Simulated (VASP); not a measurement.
Computed with optB86b-vdW, VASP's PBE PAW potentials (set 64) (plane waves; VASP 6.6.1).

VASP ran on this input.

File KPOINTS:
```
k-points along high-symmetry lines
12
Line-mode
Reciprocal
  0.000000   0.000000   0.000000 ! GAMMA
 -0.500000  -0.500000  -0.500000 ! T

 -0.500000  -0.500000  -0.500000 ! T
 -0.239794  -0.760206  -0.500000 ! H_2

  0.239793  -0.500000  -0.239793 ! H_0
 -0.000000  -0.500000  -0.000000 ! L

 -0.000000  -0.500000  -0.000000 ! L
  0.000000   0.000000   0.000000 ! GAMMA

  0.000000   0.000000   0.000000 ! GAMMA
  0.369897  -0.369897   0.000000 ! S_0

 -0.000000  -0.630103  -0.369897 ! S_2
  0.000000  -0.500000  -0.500000 ! F

  0.000000  -0.500000  -0.500000 ! F
  0.000000   0.000000   0.000000 ! GAMMA
```

**POSCAR**
```
Sb
1
    3.9627718650    -2.1838038684    -0.0157199328
    3.9627718650     2.1838038684    -0.0157199328
    2.7735644899     0.0000000000     3.5749329633
Sb
2
Direct
  0.2344148959   0.2344148959   0.2344148959
  0.7655851041   0.7655851041   0.7655851041
```

INCAR:
```
LASPH=.TRUE.   # aspherical one-centre terms
AGGAC=0.0
PARAM1=0.1234
ICHARG=11   # fixed density
NELM=100
LCHARG=.FALSE.
SIGMA=0.05
GGA=MK
LMAXMIX=4   # l cut-off of mixed one-centre charges
PARAM2=1.0
PREC=Accurate
EDIFF=1E-7   # SCF stop (eV)
ALGO=Normal
LREAL=.FALSE.   # projection in real space or not
SYSTEM=Sb
LWAVE=.FALSE.
LUSE_VDW=.TRUE.
ENCUT=520   # plane-wave cut-off (eV)
ISMEAR=0
LORBIT=11   # lm-projected
```

POTCAR, in this order: Sb (PBE.64 set). Program: vasp_std. Read from the step before: CHGCAR.

Output

File OUTCAR:
```
 ion  position               nearest neighbor table
   1  0.234  0.234  0.234-   2 2.95   2 2.95   2 2.95   2 3.37   2 3.37   2 3.37
   2  0.766  0.766  0.766-   1 2.95   1 2.95   1 2.95   1 3.37   1 3.37   1 3.37
  LATTYP: Found a trigonal (rhomboedric) cell.
 ALAT       =     4.5246886419
 COS(alpha) =     0.5341136608
 Subroutine PRICEL returns:
 Original cell was already a primitive cell.
 Subroutine GETGRP returns: Found 12 space group operations
The static configuration has the point symmetry D_3d.
The dynamic configuration has the point symmetry D_3d.
 Subroutine INISYM returns: Found 12 space group operations
   k-points           NKPTS =     84   k-points in BZ     NKDIM =     84   number of bands    NBANDS=      9
   number of dos      NEDOS =    301   number of ions     NIONS =      2
   total plane-waves  NPLWV =  46656
   dimension x,y,z NGX =    36 NGY =   36 NGZ =   36
   dimension x,y,z NGXF=    72 NGYF=   72 NGZF=   72
   ions per type =               2
   PREC   = accura    normal or accurate (medium, high low for compatibility)
   ISTART =      0    job   : 0-new  1-cont  2-samecut
   ICHARG =     11    charge: 1-file 2-atom 10-const
   ISPIN  =      1    spin polarized calculation?
   LNONCOLLINEAR =      F non collinear calculations
   LSORBIT =      F    spin-orbit coupling
   INIWAV =      1    electr: 0-lowe 1-rand  2-diag
...
```

OSZICAR:
```
       N       E                     dE             d eps       ncg     rms          rms(c)
DAV:   1     0.457212764634E+02    0.45721E+02   -0.36635E+03  1512   0.863E+02
DAV:   2    -0.763968845792E+00   -0.46485E+02   -0.45392E+02  2149   0.122E+02
DAV:   3    -0.256143567816E+01   -0.17975E+01   -0.17600E+01  1909   0.298E+01
DAV:   4    -0.257886152501E+01   -0.17426E-01   -0.17354E-01  1956   0.313E+00
DAV:   5    -0.257899130123E+01   -0.12978E-03   -0.12976E-03  1721   0.275E-01
DAV:   6    -0.257899352087E+01   -0.22196E-05   -0.22194E-05  1921   0.321E-02
DAV:   7    -0.257899357329E+01   -0.52415E-07   -0.52022E-07  1808   0.409E-03
   1 F= -.25789936E+01 E0= -.25784131E+01  d E =-.116105E-02
```

File OUTCAR:
```
 val. band max:        6.6181270180   @ k =  -0.4527  -0.5473  -0.5000

 cond. band min:       6.6451385023   @ k =   0.0000  -0.5000   0.0000



 k-point     1 :       0.0000    0.0000    0.0000
  band No.  band energies     occupation
      1      -5.6314      2.00000
      2       1.8732      2.00000
      3       4.9369      2.00000
      4       5.0900      2.00000
      5       5.0900      2.00000
      6       8.9921      0.00000
      7       9.5221      0.00000
      8       9.5221      0.00000
      9      11.9389      0.00000

 k-point     2 :      -0.0455   -0.0455   -0.0455
  band No.  band energies     occupation
      1      -5.6127      2.00000
      2       1.7647      2.00000
      3       5.0104      2.00000
      4       5.0944      2.00000
      5       5.0944      2.00000
      6       8.9715      0.00000
      7       9.4496      0.00000
      8       9.4496      0.00000
      9      11.9652      0.00000

 k-point     3 :      -0.0909   -0.0909   -0.0909
  band No.  band energies     occupation
      1      -5.5568      2.00000
      2       1.4731      2.00000
      3       5.1077      2.00000
      4       5.1077      2.00000
      5       5.1965      2.00000
      6       8.9118      0.00000
      7       9.2500      0.00000
      8       9.2500      0.00000
      9      11.8731      0.00000

 k-point     4 :      -0.1364   -0.1364   -0.1364
  band No.  band energies     occupation
      1      -5.4643      2.00000
      2       1.0648      2.00000
      3       5.1311      2.00000
      4       5.1311      2.00000
      5       5.4286      2.00000
      6       8.8171      0.00000
      7       8.9641      0.00000
      8       8.9641      0.00000
      9      11.7351      0.00000

 k-point     5 :      -0.1818   -0.1818   -0.1818
  band No.  band energies     occupation
      1      -5.3364      2.00000
      2       0.5948      2.00000
      3       5.1658      2.00000
      4       5.1658      2.00000
...
```

The density is held fixed in this step, so its total energy and stress have no physical meaning. Unless said otherwise, spin-orbit coupling is left out, though it shifts the bands of the heavy elements here.

The compound is Sb in the a7 structure. It was relaxed first. The band edges printed above are taken only from the k-points on these lines, without spin-orbit coupling. The small gap between them doesn't make Sb a semiconductor: it is a semimetal, whose valence band at some k-points lies higher in energy than its conduction band at others, which these lines alone don't show.
